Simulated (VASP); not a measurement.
Write the native input for VASP 6.6.1 that does the following.

* Task: density of states
* Functional: LDA
* Potentials or basis: VASP PAW LDA potentials, release 64 (Cu, F)
* Cutoff: 520 eV
* k mesh: 10 × 10 × 6
* Occupations: fermi-dirac, width 0.05 eV
* Spin: no spin polarisation
* Hubbard terms: Cu d U = 2 eV
* k mesh for the DOS: 15 × 15 × 9
* Occupations for the DOS: tetrahedron
* Further INCAR settings: ALGO = Normal; EDIFF = 1e-06; NBANDS = 20

CuF2:

```
CELL_PARAMETERS angstrom
2.93669 0.00000 0.00000
-1.46835 2.54325 0.00000
0.00000 0.00000 4.73749
ATOMIC_POSITIONS crystal
Cu 0.00000 0.00000 0.00000
F 0.33333 0.66667 0.25200
F 0.66667 0.33333 0.74800
```

The cell comes from a database or a generator and needn't be the stable form of this composition.

The input as run:

POSCAR

```
CuF2
1.0
    2.9366921300      0.0000000000      0.0000000000
   -1.4683460700      2.5432499900      0.0000000000
    0.0000000000      0.0000000000      4.7374939100
Cu F
1 2
Direct
    0.0000000000      0.0000000000      0.0000000000
    0.3333333333      0.6666666667      0.2520000000
    0.6666666667      0.3333333333      0.7480000000
```

INCAR.step1

```
PREC = Accurate
ENCUT = 520
EDIFF = 1E-6
ISMEAR = -1
SIGMA = 0.05
LREAL = False
LASPH = True
NELM = 100
ALGO = Normal
ISIF = 2
LWAVE = False
LCHARG = True
LMAXMIX = 4
LDAU = True
LDAUTYPE = 2
LDAUL = 2 -1
LDAUU = 2 0
LDAUJ = 0 0
LDAUPRINT = 1
NBANDS = 20
```

KPOINTS.step1

```
Automatic mesh
0
Gamma
  10 10 6
```

INCAR.step2

```
PREC = Accurate
ENCUT = 520
EDIFF = 1E-6
ISMEAR = -5
SIGMA = 0.05
LREAL = False
LASPH = True
NELM = 100
ALGO = Normal
ISIF = 2
LWAVE = False
LCHARG = False
LMAXMIX = 4
LDAU = True
LDAUTYPE = 2
LDAUL = 2 -1
LDAUU = 2 0
LDAUJ = 0 0
LDAUPRINT = 1
LORBIT = 10
NBANDS = 20
NEDOS = 2001
ICHARG = 11
```

KPOINTS.step2

```
Automatic mesh
0
Gamma
  15 15 9
```

Potentials or basis: VASP PAW LDA potentials, release 64 (Cu, F).

Launch:

```bash
$ cat potpaw_LDA.64/Cu/POTCAR potpaw_LDA.64/F/POTCAR > POTCAR
$ cp INCAR.step1 INCAR
$ cp KPOINTS.step1 KPOINTS
$ mpirun -np 1 vasp_std > vasp.out
$ cp INCAR.step2 INCAR
$ cp KPOINTS.step2 KPOINTS
$ mpirun -np 1 vasp_std > vasp.out
```

It gave:

| Property | Result |
| --- | --- |
| Valence electrons inside the program's atomic spheres | Cu 9.72; F 5.98 |

Caveat: an odd number of electrons without spin polarisation forces a metal; a magnetic or distorted state may lie lower; the run has no spin polarisation; U without spin polarisation on a metal has little footing.

It took 42 s on 1 thread of Intel(R) Xeon(R) 6975P-C (Granite Rapids), with other jobs on the host, peak memory 0.24 GiB.
